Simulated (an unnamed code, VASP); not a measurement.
# NiMoSeS3 (2H-MoSSe under 1T-NiS2, AA') in two plane-wave programs

Wanted: the spread between two codes on one cell, functional and k mesh. Of the first pair: The structure shown is the start of the unnamed-code relaxation below; VASP solves that cell, so the two are compared at the walk's first step.

Calculated with the unnamed code; plane waves, with VASP 6.6.1 beside it; PBE with D3(BJ).

## 1. Starting point

The cell holds 6 atoms: 1 Se, 1 Mo, 3 S and 1 Ni. Cell: a = 3.300 Å, b = 3.300 Å, c = 47.830 Å, α = 90.0°, β = 90.0°, γ = 120.0°. Vacuum lies along c.

## 2. The unnamed code: relaxation, PBE with D3(BJ)

The unnamed code runs on its default PAW (the set named soft_2) files.

The two programs are compared at the cell with which this relaxation starts, whose forces are those of its first step.

input.yaml

```yaml
crystal:
  lattice:
    - [3.3, 0.0, 0.0]
    - [-1.65, 2.8578838325, 0.0]
    - [0.0, 0.0, 47.8304841183]
  atoms:
    - { symbol: Se, position: [0.3333333333, 0.6666666667, 0.4118712232] }
    - { symbol: Mo, position: [0.0, 0.0, 0.4496802795] }
    - { symbol: S, position: [0.3333333333, 0.6666666667, 0.4828107389] }
    - { symbol: S, position: [0.6666666667, 0.3333333333, 0.545532245] }
    - { symbol: Ni, position: [0.3333333333, 0.6666666667, 0.5668305109] }
    - { symbol: S, position: [0.0, 0.0, 0.5881287768] }
  periodic: [true, true, false]
kpoints:
  mp_grid: { grid: [12, 12, 1] }
hamiltonian:
  xc: pbe
  dispersion: d3bj
scf:
  occupations: { method: fermi_dirac, width: 0.05 }
  convergence: { dr2_threshold: 1.0e-09 }
relax:
  f_tol: 0.004
  max_steps: 90
  cell: {}
output:
  write_potential: true
  write_density: true
  volumetric_format: npy
```

Command:

```sh
dft run input.yaml --threads 2 --pin off --max-ram 4096MiB --backend cpu --events-out ev --progress --plain --runs-dir out
```

Numbers of over 12 decimals in the logs are rounded to 6 here.

What it wrote:

```text
Warning: relax.cell: scf.convergence.dr2_threshold = 1e-9 eV is looser than the 1.76635407341e-10 eV advised for a relaxation that steers and ends on the stress (1e-10 eV for each atom of the cell: 6, times the square of relax.cell.stress_2d_tol = 0.05 N/m over 18.4 Å (the atoms' height at the walk's start and 5 Å past either face), 2.713e-2 GPa, over a crystal's default 0.05). What an SCF threshold leaves in a stress goes as its square root, and in the free energy as the threshold itself, and one threshold admits the most on a small cell: [figures from the program's tests cut] Set scf.convergence.dr2_threshold to 1.76635407341e-10 eV or tighter. [rest of the remark cut]
Engine: dft, x86_64-unknown-linux-gnu
Pseudopotentials: kind: paw
Pseudopotential: Se, paw, valence charge 16, recommended cutoff 420 eV (normal), Se.paw
Pseudopotential: Mo, paw, valence charge 14, recommended cutoff 420 eV (normal), Mo.paw
Pseudopotential: S, paw, valence charge 6, recommended cutoff 420 eV (normal), S.paw
Pseudopotential: Ni, paw, valence charge 18, recommended cutoff 420 eV (normal), Ni.paw
Functional definition: PBE
  parameter kappa = 0.804
  parameter beta = 0.066725
  exchange = pbe_x(kappa = kappa, mu = beta*pi^2/3)
  correlation = pbe_c(beta = beta)
Crystal: 6 atoms, lattice volume = 451.090 Å³
Basis set: ecut = 420 eV, 8979 PW (Γ), exchange–correlation on 48×48×640 points (8 copies of the dense FFT grid, shifted against one another)
Bands: 40, of which v1, the nominal top of the filled ones, is band 33 counted from 1 (32 counted from 0)
Symmetry: 6 space group operations
Space group: P3m1 (ITA 156), of the structure as read, at distance tolerance 7.7e-5 Å
k-points: 19 of 144 (time reversal used)
Non-local potential: Se, projectors of the file, l = 0: 2, l = 1: 2, l = 2: 3, l = 3: 1
Non-local potential: Mo, projectors of the file, l = 0: 3, l = 1: 2, l = 2: 2, l = 3: 1
Non-local potential: S, projectors of the file, l = 0: 2, l = 1: 2, l = 2: 2
Non-local potential: Ni, projectors of the file, l = 0: 3, l = 1: 2, l = 2: 3, l = 3: 1
PAW form: soft (Blöchl's): semilocal exchange-correlation on the pseudo side does not see the compensation charge
PAW one-centre angular grid: Se, 590 points (default); XC on 64 Gauss nodes
PAW one-centre angular grid: Mo, 590 points (default); XC on 64 Gauss nodes
PAW one-centre angular grid: S, 110 points (default); XC on 64 Gauss nodes
PAW one-centre angular grid: Ni, 590 points (default); XC on 64 Gauss nodes
Initial density: superposition of atomic densities (neutral atoms: chi_scale 0, normalization atom), corrected by the library's trained network
Initial wavefunctions: pseudopotential atomic-orbital guess
Functional: x = pbe(κ = 0.804, μ = 0.219515), c = pbe(β = 0.066725)
SCF iter   1: F=—  HF=-18975.429170 eV  |F-HF|=—  |Δ(HF+E_count)|=         —  Δρ=3.59e-3  dr2=2.44e-1  ethr=1.77e-3  ⟨swp⟩=17.8  Hψ=5340  notcnv=0
preconditioner: auto → Resta (q_TF=auto, 1.980 Å⁻¹)  ε∞=3.1  [insulator: Δε(μ)=0.489 eV  Ē_g=7.716 eV  σ=0.050 eV  W_gap=0.98  n_scr=30 (ndim 8)  ℏωp=11.1 eV  f_vac=0.746  D(μ)=0.04/eV (n_scr^D=0)  ε∞_Penn≈3.1  vacuum switching on, ρ_ref=4.3e-3 e/Å³]
SCF iter   2: F=—  HF=-18975.467656 eV  |F-HF|=—  |Δ(HF+E_count)|=   3.85e-2  Δρ=6.88e-3  dr2=6.60e-1  ethr=3.70e-4  ⟨swp⟩=4.9  Hψ=1829  notcnv=0  defer=3  recentre
preconditioner: auto → LDOS  [insulator: Δε(μ)=0.341 eV  Ē_g=7.804 eV  σ=0.050 eV  W_gap=0.94  n_scr=30 (ndim 8)  ℏωp=11.1 eV  f_vac=0.746  D(μ)=0.13/eV (n_scr^D=2)  ε∞_Penn≈3.0  β→1.0]
SCF iter   3: F=—  HF=-18975.417950 eV  |F-HF|=—  |Δ(HF+E_count)|=   4.97e-2  Δρ=1.83e-3  dr2=2.30e-2  ethr=3.70e-4  ⟨swp⟩=4.3  Hψ=1445  notcnv=0  defer=5
SCF iter   4: F=—  HF=-18975.420780 eV  |F-HF|=—  |Δ(HF+E_count)|=   2.83e-3  Δρ=9.80e-4  dr2=1.88e-2  ethr=3.48e-5  ⟨swp⟩=3.0  Hψ=1417  notcnv=0  defer=4
SCF iter   5: F=—  HF=-18975.419563 eV  |F-HF|=—  |Δ(HF+E_count)|=   1.22e-3  Δρ=1.36e-4  dr2=1.44e-4  ethr=2.85e-5  ⟨swp⟩=2.6  Hψ=971  notcnv=0  defer=4
SCF iter   6: F=—  HF=-18975.419616 eV  |F-HF|=—  |Δ(HF+E_count)|=   5.23e-5  Δρ=9.56e-5  dr2=9.75e-5  ethr=2.17e-7  ⟨swp⟩=3.6  Hψ=1823  notcnv=0  defer=4
SCF iter   7: F=—  HF=-18975.419577 eV  |F-HF|=—  |Δ(HF+E_count)|=   3.90e-5  Δρ=1.56e-4  dr2=2.87e-4  ethr=1.48e-7  ⟨swp⟩=3.7  Hψ=1605  notcnv=0  defer=4
[...]
SCF 5 converged in 10 iterations: F = -18975.995153 eV  dr2 = 8.08e-10
relax step   5: F+E_penalty+E_count = -18975.99515349 eV  Δ(F+E_penalty+E_count) = -6.649e-4 eV  max|allowed force component| = 2.042e-2 eV/Å  Δτ_max = 0.0300 Å  P = +0.012 N/m  Ω = 441.197 Å³  energy of the carried Pulay correction = +3.390e-4 eV  fix = [c, alpha, beta]  reactions: c +0.000 N/m  (10 SCF iters, accepted)
[...]
relax step   6: F+E_penalty+E_count = -18975.99523161 eV  Δ(F+E_penalty+E_count) = -7.812e-5 eV  max|allowed force component| = 1.167e-3 eV/Å  Δτ_max = 0.0071 Å  P = -0.012 N/m  Ω = 440.981 Å³  energy of the carried Pulay correction = +3.465e-4 eV  fix = [c, alpha, beta]  reactions: c -0.000 N/m  (9 SCF iters, accepted)
[...]
relax step   7: F+E_penalty+E_count = -18975.99492853 eV  Δ(F+E_penalty+E_count) = +3.031e-4 eV  max|allowed force component| = 1.159e-3 eV/Å  Δτ_max = 0.0000 Å  P = -0.013 N/m  Ω = 440.981 Å³  fix = [c, alpha, beta]  reactions: c -0.000 N/m  stress off target by 1.34e-2 N/m on what of the cell is left free  SCF on the basis re-selected at this cell (its energy is not comparable with the rows above)  (7 SCF iters)
basis re-selected at this cell: Δ(F+E_penalty+E_count) = +3.031e-4 eV, ΔP = -0.002 N/m vs the last step (what re-selecting the basis moved, of the pressure what is left beyond the Pulay correction that the steps carried, after the strain that the cell walked since its last selection, with what the two solves' SCF thresholds leave and, on support functions, any second-order correction that the steps lacked; it is no m [...]
SCF converged after 7 iterations
Free energy (F): -18975.994929 eV
Harris-Foulkes:  -18975.994929 eV  (|F-HF|=9.43e-9)
Internal energy: -18975.989810 eV  (E = F + TS)
E sigma→0 (E₀):  -18975.992369 eV
Entropy (-TS):   -0.005118 eV (-0.853 meV/atom)
Fermi energy:    -4.912656 eV
--- Per-component energies (eV) ---
  E_band       = -1961.840631
  E_kinetic    = 1162.686245
  E_local      = -364703.599409  (includes V_loc(G=0)·N_el)
  E_nonlocal   = 262.961735
  E_hartree    = 181236.211655
  E_xc         = -664.914212
  E_vxc        = -700.412439  (∫ρ·V_xc dr)
  E_paw        = -8538.160055  (= ΣΔE_a)
  E_vpaw       = -455.897919  (= ΣTr[D̂ρ^β])
  E_aug_tail   = -0.000005  (compensation charges beyond the density's cutoff)
  E_ewald      = 172270.891950
  E_disp       = -2.067714  (pairwise vdW)
  E_smearing   = -0.005118  (= −TS)
  E_closure    = 0.000000  (closes the sum)
  Σ components = -18975.994929   (vs F -18975.994929, Δ=0.00e0)
--- Forces (eV/Å), atoms counted from 1 ---
  atom   1  Se     0.00000000     0.00000000    -0.00045839
  atom   2  Mo    -0.00000000     0.00000000     0.00115993
  atom   3  S      0.00000000     0.00000000    -0.00093106
  atom   4  S      0.00000000     0.00000000     0.00044738
  atom   5  Ni     0.00000000     0.00000000    -0.00040442
  atom   6  S      0.00000000     0.00000000     0.00019324
  max |Σ_I F_I| component: 6.69e-6 eV/Å
--- 2D stress c σ (N/m, compression-positive) ---
       -0.013429      -0.000000      -0.000000
        0.000000      -0.013429       0.000000
       -0.000000       0.000000      -0.000000
  P = ½ c Tr σ = -0.0134 N/m
--- Band table (eV; the first three rows and the last of 19) ---
  k-point 0: bands = [... 29 lower, -6.3538, -5.1469, -5.1469, -4.9674, -3.2897, -3.2897, -2.9697, -2.9697, ... 3 higher]
  k-point 1: bands = [... 29 lower, -6.2718, -5.5359, -5.2313, -5.0006, -3.6781, -3.3592, -3.1411, -2.9221, ... 3 higher]
  k-point 2: bands = [... 29 lower, -6.2359, -5.9817, -5.5031, -5.3779, -4.3897, -3.5766, -3.4951, -3.1002, ... 3 higher]
  k-point 18: bands = [... 29 lower, -7.5671, -6.7663, -6.7336, -5.7671, -4.5580, -4.5052, -4.2568, -2.7462, ... 3 higher]
  the weakly bound empty levels are not read free of the cell's end (no_gap_told)
--- Relaxed structure (6 steps of the walk, 6 accepted, 1 SCFs on fresh bases) ---
  F+E_penalty+E_count = -18975.99492853 eV   max|allowed force component| = 1.159e-3 eV/Å   (the final SCF, on the basis selected at the relaxed cell)
  cell:  # Å, volume = 440.9813 Å³
    - [3.262814, 0, 0]
    - [-1.631407, 2.825680, 0]
    - [0, 0, 47.8304841183]
  atoms:
    - { symbol: Se, position: [0.333333, 0.666667, 0.415362] }
    - { symbol: Mo, position: [-1.2335811382928859e-17, -3.083952846216891e-17, 0.450767] }
    - { symbol: S, position: [0.333333, 0.666667, 0.482423] }
    - { symbol: S, position: [0.666667, 0.333333, 0.540314] }
    - { symbol: Ni, position: [0.333333, 0.666667, 0.565387] }
    - { symbol: S, position: [-1.2335811382928868e-17, -3.0839528462168936e-17, 0.590601] }
```

Wall time 8.1 min (2 threads of AMD EPYC (Zen 3), shared host); peak memory 0.84 GiB.

## 3. VASP: single point, PBE with D3(BJ), start cell, pair 1

The same cell, functional, mesh and smearing now go to VASP, with its own data sets.

Lines of VASP's logs that name or quote its potential files are left out.

INCAR

```
SYSTEM = NiMoSeS3
PREC = Accurate
ENCUT = 520
EDIFF = 1E-06
NELM = 120
ISMEAR = -1
SIGMA = 0.05
LREAL = .FALSE.
ALGO = Normal
GGA = PE
IVDW = 12
NBANDS = 30
LASPH = .TRUE.
LORBIT = 11
LWAVE = .FALSE.
LCHARG = .FALSE.
ISIF = 2
LDIPOL = .TRUE.
IDIPOL = 3
DIPOL = 0.5 0.5 0.508
LVHAR = .TRUE.
GGA_COMPAT = .FALSE.
EFERMI = MIDGAP
NELMDL = -8
KPAR = 2
```

POSCAR

```
NiMoSeS3
1.0
    3.3000000000      0.0000000000      0.0000000000
   -1.6500000000      2.8578840000      0.0000000000
    0.0000000000      0.0000000000     47.8304840000
Se Mo S Ni
1 1 3 1
Direct
    0.3333333333      0.6666666667      0.4118712242
    0.0000000000      0.0000000000      0.4496802708
    0.3333333333      0.6666666667      0.4828107322
    0.6666666667      0.3333333333      0.5455322384
    0.0000000000      0.0000000000      0.5881287758
    0.3333333333      0.6666666667      0.5668305175
```

KPOINTS

```
Automatic mesh
0
Gamma
12 12 1
0 0 0
```

PAW data sets: Se, Mo_sv, S and Ni (PBE family, release 64).

Command:

```sh
mpirun -np 2 vasp_std
```

What it wrote:

```text
[banner, memory and clock lines left out]
running    2 mpi-ranks, on    1 nodes
 distrk:  each k-point on    1 cores,    2 groups
 distr:  one band on    1 cores,    1 groups

 POSCAR found type information on POSCAR SeMoS Ni
 POSCAR found :  4 types and       6 ions
 LDA part: xc-table for (Slater+PW92), standard interpolation
 POSCAR, INCAR and KPOINTS ok, starting setup
 FFT: planning ... GRIDC
 FFT: planning ... GRID_SOFT
 FFT: planning ... GRID
 WAVECAR not read
 entering main loop
       N       E                     dE             d eps       ncg     rms          rms(c)
DAV:   1     0.403462811386E+03    0.40346E+03   -0.19888E+04  1444   0.123E+03
DAV:   2     0.123974565026E+02   -0.39107E+03   -0.37994E+03  1552   0.285E+02
DAV:   3    -0.370312483970E+02   -0.49429E+02   -0.48333E+02  1410   0.107E+02
DAV:   4    -0.389714358995E+02   -0.19402E+01   -0.19084E+01  1494   0.238E+01
DAV:   5    -0.390357897820E+02   -0.64354E-01   -0.63887E-01  1538   0.414E+00
DAV:   6    -0.390370729856E+02   -0.12832E-02   -0.12824E-02  1518   0.588E-01
DAV:   7    -0.390371278880E+02   -0.54902E-04   -0.54901E-04  1612   0.107E-01
DAV:   8    -0.390371289405E+02   -0.10525E-05   -0.10521E-05  1364   0.131E-02    0.275E+01
DAV:   9    -0.450157866734E+02   -0.59787E+01   -0.67998E+01  1372   0.143E+02    0.377E+01
DAV:  10    -0.357414615161E+02    0.92743E+01   -0.15534E+01  1374   0.633E+01    0.143E+01
DAV:  11    -0.356692275977E+02    0.72234E-01   -0.14568E+01  1638   0.710E+01    0.108E+01
DAV:  12    -0.347661103952E+02    0.90312E+00   -0.49103E+00  1566   0.390E+01    0.302E+00
DAV:  13    -0.346809608094E+02    0.85150E-01   -0.55945E-01  1484   0.777E+00    0.191E+00
DAV:  14    -0.346806989902E+02    0.26182E-03   -0.33560E-02  1194   0.111E+00    0.173E+00
[...]
DAV:  29    -0.346715799064E+02   -0.23772E-04   -0.17621E-06   846   0.839E-03    0.158E-02
DAV:  30    -0.346715990694E+02   -0.19163E-04   -0.79755E-07   788   0.590E-03    0.918E-03
DAV:  31    -0.346716149373E+02   -0.15868E-04   -0.97234E-07   848   0.566E-03    0.359E-03
DAV:  32    -0.346716200190E+02   -0.50817E-05   -0.22013E-07   720   0.372E-03    0.263E-03
DAV:  33    -0.346716224765E+02   -0.24575E-05   -0.90202E-08   576   0.205E-03    0.358E-03
DAV:  34    -0.346716247963E+02   -0.23198E-05   -0.53208E-08   642   0.171E-03    0.237E-03
DAV:  35    -0.346716260948E+02   -0.12986E-05   -0.59721E-08   594   0.144E-03    0.134E-03
DAV:  36    -0.346716266139E+02   -0.51910E-06   -0.22924E-08   570   0.980E-04
   1 F= -.36660998E+02 E0= -.36660611E+02  d E =-.775082E-03
```

From OUTCAR (step 3):

```text
ion  position               nearest neighbor table
   1  0.333  0.667  0.412-   2 2.63   2 2.63   2 2.63
   2  0.000  0.000  0.450-   3 2.48   3 2.48   3 2.48   1 2.63   1 2.63   1 2.63
   3  0.333  0.667  0.483-   2 2.48   2 2.48   2 2.48
   4  0.667  0.333  0.546-   6 2.16   6 2.16   6 2.16   5 2.79   5 2.79   5 2.79
   5  0.000  0.000  0.588-   6 2.16   6 2.16   6 2.16   4 2.79   4 2.79   4 2.79
   6  0.333  0.667  0.567-   5 2.16   5 2.16   5 2.16   4 2.16   4 2.16   4 2.16

  LATTYP: Found a hexagonal cell.
 ALAT       =     3.3000000000
 C/A-ratio  =    14.4940860606

 Subroutine GETGRP returns: Found  6 space group operations
 (whereof  6 operations were pure point group operations)

The static configuration has the point symmetry C_3v.

 Found     19 irreducible k-points:

   k-points           NKPTS =     19   k-points in BZ     NKDIM =     19   number of bands    NBANDS=     30

   dimension x,y,z NGX =    28 NGY =   28 NGZ =  360
   dimension x,y,z NGXF=    56 NGYF=   56 NGZF=  720

   ENCUT  =  520.0 eV  38.22 Ry    6.18 a.u.   6.14  6.14 88.93*2*pi/ulx,y,z

   NELECT =      48.0000    total number of electrons

 k-points in reciprocal lattice and weights: Automatic mesh
   0.00000000  0.00000000  0.00000000       0.007
   0.08333333 -0.00000000  0.00000000       0.042
   0.16666667 -0.00000000  0.00000000       0.042
   0.25000000 -0.00000000  0.00000000       0.042
   0.33333333 -0.00000000  0.00000000       0.042
   0.41666667 -0.00000000  0.00000000       0.042
   0.50000000 -0.00000000  0.00000000       0.021
   0.08333333  0.08333333  0.00000000       0.042
   0.16666667  0.08333333  0.00000000       0.083
[...]
0.33333333  0.25000000  0.00000000       0.083
   0.33333333  0.33333333  0.00000000       0.014

 dipolmoment           0.000000      0.000000      0.032950 electrons x Angstroem

 average (electrostatic) potential at core
       1 -60.8756       2 -84.5297       3 -94.0510       4 -94.5818       5 -94.5520
       6 -95.1046

 E-fermi :  -2.0910

 k-point     1 :       0.0000    0.0000    0.0000
  band No.  band energies     occupation
    ...
     20      -3.7228      2.00000
     21      -3.3605      2.00000
     22      -2.8716      2.00000
     23      -2.8716      2.00000
     24      -2.3449      1.98762
     25      -0.6471      0.00000
     26      -0.6471      0.00000
     27      -0.1954      0.00000
     28      -0.1954      0.00000
     29      -0.0322      0.00000
    ...

 k-point     2 :       0.0833   -0.0000    0.0000
  band No.  band energies     occupation
    ...
     20      -3.7752      2.00000
     21      -3.3189      2.00000
     22      -3.1329      2.00000
     23      -2.9970      2.00000
     24      -2.3519      1.98922
     25      -0.9812      0.00000
     26      -0.6738      0.00000
     27      -0.4288      0.00000
     28      -0.2698      0.00000
     29      -0.1887      0.00000
    ...

 k-point     3 :       0.1667   -0.0000    0.0000
  band No.  band energies     occupation
    ...
     20      -4.0028      2.00000
     21      -3.6155      2.00000
     22      -3.3621      2.00000
     23      -3.1517      2.00000
     24      -2.3871      1.99466
     25      -1.6880      0.00063
     26      -0.9477      0.00000
     27      -0.7015      0.00000
     28      -0.4323      0.00000
     29      -0.2971      0.00000
    ...

 Edisp (eV)   -1.98937

  Total       0.55089     0.55089    -0.86593     0.00000     0.00000     0.00000
  in kB       1.95665     1.95665    -3.07561     0.00000     0.00000     0.00000
  external pressure =        0.28 kB  Pullay stress =        0.00 kB

  energy-cutoff  :      520.00
  volume of cell :      451.09
      direct lattice vectors                 reciprocal lattice vectors
     3.300000000  0.000000000  0.000000000     0.303030303  0.174954617  0.000000000
    -1.650000000  2.857884000  0.000000000     0.000000000  0.349909234  0.000000000
     0.000000000  0.000000000 47.830484000     0.000000000  0.000000000  0.020907169

 POSITION                                       TOTAL-FORCE (eV/Angst)
 -----------------------------------------------------------------------------------
     -0.00000      1.90526     19.70000        -0.000000     -0.000000      1.710012
      0.00000      0.00000     21.50842        -0.000000     -0.000000     -0.353080
     -0.00000      1.90526     23.09307         0.000000      0.000000     -1.273976
      1.65000      0.95263     26.09307        -0.000000     -0.000000     -2.339907
      0.00000      0.00000     28.13048         0.000000      0.000000      2.314565
     -0.00000      1.90526     27.11178         0.000000     -0.000000     -0.057614
 -----------------------------------------------------------------------------------
    total drift:                               -0.000001      0.000002      0.001432

  FREE ENERGIE OF THE ION-ELECTRON SYSTEM (eV)
  ---------------------------------------------------
  free  energy   TOTEN  =       -36.6609984680 eV

  energy  without entropy=      -36.6602233858  energy(sigma->0) =      -36.66061093

 vacuum level on the upper side and lower side of the slab         3.066         2.434

 total charge
# of ion       s       p       d       tot
------------------------------------------
    1        1.481   2.273   0.048   3.803
    2        2.257   6.164   3.808  12.228
    3        1.363   2.296   0.000   3.659
    4        1.373   2.311   0.000   3.684
    5        1.371   2.315   0.000   3.686
    6        0.554   0.859   8.404   9.817
--------------------------------------------------
tot          8.399  16.218  12.260  36.877

[... 3 further parts left out ...]
```

This run has no spin polarisation, so a moment on Mo and Ni, if there is one, isn't seen.

(Part 1 of 2 ends here.)

[Lines on the potential files, build, host, timing and source positions are cut from VASP's logs without a mark.]

[Logs are printed without paths, hosts, clocks, repeated set-up lines and the standing remarks that a program may print on its own settings, such as how far it seeks lower states.]

[Hosts, paths, dates, database ids (printed as entryN), source tags and the programs' standing remarks are cut or masked in the printed files.]

[VASP runs that did not converge can be left out without a line of their own.]
